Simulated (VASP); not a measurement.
Level of theory: PBE GGA, VASP's PBE PAW potentials (set 64) (plane waves; VASP 6.6.1).

VASP ran on this input.

INCAR:
```
LDIPOL=T
LWAVE=F
GGA=PE
LREAL=Auto   # projection in real space or not
PREC=Normal
EDIFF=1E-6
SYSTEM=Ni3Fe(111) slab
ALGO=Normal   # blocked Davidson
LCHARG=F
LVHAR=T
DIPOL=0.5 0.5 0.5
NELM=100   # most electronic steps
LORBIT=11   # lm-projected
ISMEAR=1   # Methfessel-Paxton
LASPH=T
IDIPOL=3
LMAXMIX=4   # l cut-off of mixed one-centre charges
ISPIN=2   # spin-polarised
ENCUT=400   # plane-wave cut-off (eV)
NELMIN=4
SIGMA=0.1
MAGMOM=3.0 3.0 3.0 3.0 3.0 3.0 3.0 0.7 0.7 0.7 0.7 0.7 0.7 0.7 0.7 0.7 0.7 0.7 0.7 0.7 0.7 0.7 0.7 0.7 0.7 0.7 0.7 0.7
```

File KPOINTS:
```
kpoints
0
G
7 7 1
0 0 0
```

POSCAR:
```
Ni3Fe(111) slab
5.011270
  1.0000000835   0.0000000000   0.0000000000
 -0.5000000417   0.8660254429   0.0000000000
  0.0000000000   0.0000000000   5.8455137858
Fe Ni
7 21
Cart
 -0.5000000417   0.8660254429   1.7051683059
 -0.0000005000   0.5773505839   2.0943311305
  0.5000005417   0.2886748590   2.5151892292
 -0.5000000417   0.8660254429   2.9227568929
 -0.0000005000   0.5773505839   3.3303245566
  0.5000005417   0.2886748590   3.7511826554
 -0.5000000417   0.8660254429   4.1403454799
  0.2480745252   0.4341244069   1.7021976912
  0.0000000000   0.8638020720   1.7021976912
 -0.2480745252   0.4341244069   1.7021976912
  0.7494284146   0.1446676149   2.1060041293
  0.4999995417   0.5766910791   2.1060041293
  0.2505706689   0.1446676149   2.1060041293
 -0.2498021243   0.7215736134   2.5130594022
  0.0000004999   0.2889027930   2.5130594022
  0.2498031241   0.7215736134   2.5130594022
  0.2500000209   0.4330127214   2.9227568929
  0.0000000000   0.8660254429   2.9227568929
 -0.2500000209   0.4330127214   2.9227568929
  0.7498021661   0.1444518294   3.3324543836
  0.4999995418   0.5771226499   3.3324543836
  0.2501969176   0.1444518294   3.3324543836
 -0.2494283729   0.7213578280   3.7395096565
  0.0000005000   0.2893343638   3.7395096565
  0.2494293729   0.7213578280   3.7395096565
  0.2519255166   0.4319010360   4.1433160946
  0.5000000417   0.0022233708   4.1433160946
  0.7480745669   0.4319010360   4.1433160946
```

POTCAR, in this order: Fe Ni (PBE.64 set). Program: vasp_std. Read from the step before: WAVECAR.

**Question.** Estimate the energy per atom (σ→0), cell moment, band gap (on the k-mesh).

**Answer.** 
- energy per atom (σ→0): -6.056 eV/atom
- cell moment: 33.77 μB
- band gap (on the k-mesh): none (metal, semimetal or under 0.01 eV)

### OSZICAR
```
...
DAV:   3    -0.169575430344E+03    0.23043E-01   -0.53251E-02  6390   0.304E+00    0.642E-01
DAV:   4    -0.169573747100E+03    0.16832E-02   -0.44435E-03  6720   0.823E-01    0.127E-01
DAV:   5    -0.169573856216E+03   -0.10912E-03   -0.40618E-04  6731   0.204E-01    0.101E-01
DAV:   6    -0.169573826175E+03    0.30041E-04   -0.17075E-04  5981   0.157E-01    0.204E-02
DAV:   7    -0.169573839159E+03   -0.12984E-04   -0.29902E-05  6569   0.409E-02    0.223E-02
DAV:   8    -0.169573837607E+03    0.15521E-05   -0.89369E-06  5934   0.354E-02    0.133E-02
DAV:   9    -0.169573837716E+03   -0.10842E-06   -0.80461E-07  3235   0.138E-02
   1 F= -.16957384E+03 E0= -.16957521E+03  d E =0.411002E-02  mag=    33.7664
```

The cell is a thin slab with vacuum, built from Ni3Fe (L1_2): (111) face.
